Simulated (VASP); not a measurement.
Calculation: HSE06 screened hybrid, VASP's PBE PAW potentials (set 64) (plane waves; VASP).

Input for VASP

### INCAR
```
SYSTEM = ZrSe2
PREC = Accurate
ENCUT = 300
EDIFF = 1E-6
NELM = 100
ALGO = Normal
LREAL = .FALSE.
LASPH = .TRUE.
ISMEAR = -1
SIGMA = 0.05
GGA = PE
HFSCREEN = 0.2
AEXX = 0.25
LHFCALC = .TRUE.
PRECFOCK = Fast
ISYM = 3
LMAXMIX = 4
LWAVE = .FALSE.
LCHARG = .FALSE.
ISIF = 2
```

POSCAR:
```
ZrSe2
1.0
  3.8835620000   0.0000000000   0.0000000000
 -1.9417810000   3.3632640000   0.0000000000
  0.0000000000   0.0000000000   6.5215080000
Zr Se
1 2
Cartesian
  0.0000000000   0.0000000000   0.0000000000
  1.9417829418   1.1210868789   4.9294774670
 -0.0000019418   2.2421771211   1.5920305330
```

File KPOINTS:
```
Automatic mesh
0
Gamma
6 6 3
0 0 0
```

POTCAR, in this order: Zr_sv Se (PBE.64 set). Program: vasp_std.

Output of the run:

File OSZICAR:
```
       N       E                     dE             d eps       ncg     rms          rms(c)
DAV:   1    -0.172133515313E+04   -0.17213E+04   -0.88323E+03   568   0.894E+02
DAV:   2    -0.186184354604E+04   -0.14051E+03   -0.13930E+03   760   0.246E+02
DAV:   3    -0.186832336744E+04   -0.64798E+01   -0.64722E+01   856   0.509E+01
DAV:   4    -0.186843057404E+04   -0.10721E+00   -0.10717E+00   784   0.606E+00
DAV:   5    -0.260535589532E+02    0.18424E+04   -0.75522E+00   640   0.217E+01    0.133E+01
DAV:   6    -0.231541368373E+02    0.28994E+01   -0.83377E+00   560   0.162E+01    0.725E+00
DAV:   7    -0.233817645354E+02   -0.22763E+00   -0.28591E+00   744   0.751E+00    0.410E+00
DAV:   8    -0.233570229114E+02    0.24742E-01   -0.18665E-01   728   0.268E+00    0.214E+00
DAV:   9    -0.233377452975E+02    0.19278E-01   -0.15419E-01   648   0.191E+00    0.949E-01
DAV:  10    -0.233416140614E+02   -0.38688E-02   -0.17095E-02   712   0.709E-01    0.515E-01
DAV:  11    -0.233399783203E+02    0.16357E-02   -0.29986E-03   704   0.357E-01    0.296E-01
DAV:  12    -0.233399214083E+02    0.56912E-04   -0.15159E-03   720   0.214E-01    0.160E-01
DAV:  13    -0.233398929883E+02    0.28420E-04   -0.14346E-04   848   0.948E-02    0.865E-02
DAV:  14    -0.233398798583E+02    0.13130E-04   -0.96641E-05   696   0.604E-02    0.492E-02
DAV:  15    -0.233398879695E+02   -0.81112E-05   -0.21601E-05   736   0.295E-02    0.313E-02
DAV:  16    -0.233398918442E+02   -0.38747E-05   -0.40898E-06   696   0.163E-02    0.201E-02
DAV:  17    -0.233398944988E+02   -0.26546E-05   -0.20426E-06   552   0.106E-02    0.130E-02
DAV:  18    -0.233398960085E+02   -0.15098E-05   -0.75718E-07   504   0.726E-03    0.868E-03
DAV:  19    -0.233398968292E+02   -0.82068E-06   -0.37019E-07   504   0.485E-03
   1 F= -.23339897E+02 E0= -.23339897E+02  d E =-.357422E-06
```

File OUTCAR:
```
------------------------ aborting loop because EDIFF is reached ----------------------------------------
  FORCE on cell =-STRESS in cart. coord.  units (eV):
  Direction    XX          YY          ZZ          XY          YZ          ZX
  --------------------------------------------------------------------------------------
  Total       -2.6708010     -2.6708020     -2.1453852     -0.0000000     -0.0000000      0.0000000
  in kB      -50.2357486    -50.2357680    -40.3530744     -0.0000000     -0.0000000      0.0000000
  external PRESSURE =     -46.9415303 kB  Pullay stress =       0.0000000 kB
  volume of cell :       85.18
      direct lattice vectors                 reciprocal lattice vectors
     3.883562000  0.000000000  0.000000000     0.257495567  0.148665106  0.000000000
    -1.941781000  3.363264000  0.000000000     0.000000000  0.297330213  0.000000000
     0.000000000  0.000000000  6.521508000     0.000000000  0.000000000  0.153338768
  FREE ENERGIE OF THE ION-ELECTRON SYSTEM (eV)
  ---------------------------------------------------
  free  energy   TOTEN  =       -23.3398968292 eV

  energy  without entropy=      -23.3398964718  energy(sigma->0) =      -23.33989665

  exchange ACFDT corr.  =         0.00000000  see jH, gK, PRB 81, 115126
```
(Selected blocks of OUTCAR.)

**OUTCAR**
```
 val. band max:        2.7826615110   @ k =   0.0000   0.0000   0.0000

 cond. band min:       4.0568106379   @ k =   0.5000   0.0000   0.3333


 Fermi energy:         3.3997147465

 k-point     1 :       0.0000    0.0000    0.0000
  band No.  band energies     occupation
      1     -50.3769      2.00000
      2     -26.9807      2.00000
      3     -26.8755      2.00000
      4     -26.8755      2.00000
      5     -11.2350      2.00000
      6     -10.1049      2.00000
      7      -1.8241      2.00000
      8       0.0929      2.00000
      9       0.0929      2.00000
     10       2.6883      2.00000
     11       2.7827      1.99999
     12       2.7827      1.99999
     13       4.7055      0.00000
     14       4.7055      0.00000
     15       5.2438      0.00000
     16       7.8651      0.00000

 k-point     2 :       0.1667    0.0000    0.0000
  band No.  band energies     occupation
      1     -50.3745      2.00000
      2     -26.9720      2.00000
      3     -26.9172      2.00000
      4     -26.8848      2.00000
      5     -11.0011      2.00000
      6     -10.1142      2.00000
      7      -1.4581      2.00000
      8      -0.2600      2.00000
      9       0.2074      2.00000
     10       1.1664      2.00000
     11       2.1480      2.00000
     12       2.6066      2.00000
     13       4.6700      0.00000
     14       5.3940      0.00000
     15       5.6381      0.00000
     16       7.3359      0.00000

 k-point     3 :       0.3333    0.0000    0.0000
  band No.  band energies     occupation
      1     -50.3695      2.00000
      2     -27.0000      2.00000
      3     -26.9542      2.00000
      4     -26.9033      2.00000
      5     -10.4987      2.00000
      6     -10.1163      2.00000
      7      -1.1306      2.00000
      8      -0.4172      2.00000
      9      -0.3458      2.00000
     10       0.3137      2.00000
     11       1.5677      2.00000
     12       1.6159      2.00000
     13       4.3081      0.00000
...
```

At this cut-off the stress carries a Pulay error, which pulls relaxed volumes low.

The structure comes from a computed database's ZrSe2 entry; how it stands against other phases isn't given here. The cell was not relaxed at this level.
